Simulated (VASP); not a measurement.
Input of a VASP 6.6.1 run:

Contents of INCAR:

```
SYSTEM = GaF
ALGO     = Normal         ! electronic algorithm
EDIFF    = 1E-6           ! SCF threshold, eV
EDIFFG   = -0.01          ! ionic threshold
ENCUT    = 600            ! plane-wave cutoff, eV
GGA      = RP             ! functional
IBRION   = 2              ! ionic algorithm
ISIF     = 3              ! what is computed and relaxed
ISMEAR   = -1             ! smearing method
IVDW     = 13             ! dispersion correction
LASPH    = .True.         ! aspherical terms in the spheres
LCHARG   = .False.        ! write CHGCAR
LREAL    = .False.        ! projectors in reciprocal space
LWAVE    = .False.        ! write WAVECAR
NELM     = 100            ! most SCF steps
NSW      = 40             ! ionic steps
PREC     = Accurate       ! precision mode
SIGMA    = 0.05           ! smearing width, eV
```

Contents of KPOINTS:

```
k-points
0
Gamma
  9 9 7
  0 0 0
```

Contents of POSCAR:

```
GaF
1.0
    2.8876551000      0.0000000000      0.0000000000
    0.0000000000      2.8876551000      0.0000000000
    0.0000000000      0.0000000000      3.9161309000
Ga F
1 1
Direct
    0.0000000000      0.0000000000      0.0000000000
    0.5000000000      0.5000000000      0.5000000000
```

Potentials or basis: VASP PAW PBE potentials, release 64 (Ga_d, F).

Command:

```bash
$ cat potpaw_PBE.64/Ga_d/POTCAR potpaw_PBE.64/F/POTCAR > POTCAR
$ mpirun -np 1 vasp_std > vasp.out
```

Predict the relaxed cell.

a = 3.257 Å, b = 3.257 Å, c = 3.266 Å, α = 90.00°, β = 90.00°, γ = 90.00°.

Estimate the dispersion energy per atom.

-0.636 eV.

Step by step:
```tsv
step	energy change (eV)	largest force (eV/Å)	pressure (GPa)	volume (Å³)
1	0.0000	0.0000	-5.69	32.65
2	-0.1863	0.0000	-0.76	29.93
3	-0.2101	0.0000	1.96	28.92
4	-0.2115	0.0000	2.89	28.60
5	-0.2400	0.0000	1.51	29.47
6	-0.2700	0.0000	-0.82	31.54
7	-0.2748	0.0000	0.99	32.05
8	-0.3755	0.0000	30.62	33.07
9	-0.5498	0.0000	-2.08	35.06
10	-0.5594	0.0000	0.54	34.76
11	-0.5624	0.0000	4.48	34.48
12	-0.5284	0.0000	-6.49	35.93
13	-0.5646	0.0000	0.17	34.73
14	-0.5647	0.0000	0.70	34.70
15	-0.5681	0.0000	0.93	34.65
16	-0.5732	0.0000	2.67	34.49
17	-0.5752	0.0000	-0.38	34.68
18	-0.5752	0.0000	-0.40	34.68
19	-0.5752	0.0000	-0.31	34.67
20	-0.5753	0.0000	-0.23	34.67
21	-0.5754	0.0000	-0.11	34.66
22	-0.5753	0.0000	0.34	34.63
23	-0.5755	0.0000	0.02	34.65
```

Caveat: the PAW data sets were made with another functional, which shifts forces and pressure a little.

Cost: the RPBE+D4 cell relaxation behind this (2 atoms in its input) needed 1.9 min (wall time) on one MPI rank of Intel Xeon 6975P-C (Granite Rapids). The host was shared with other jobs, which can slow a run.
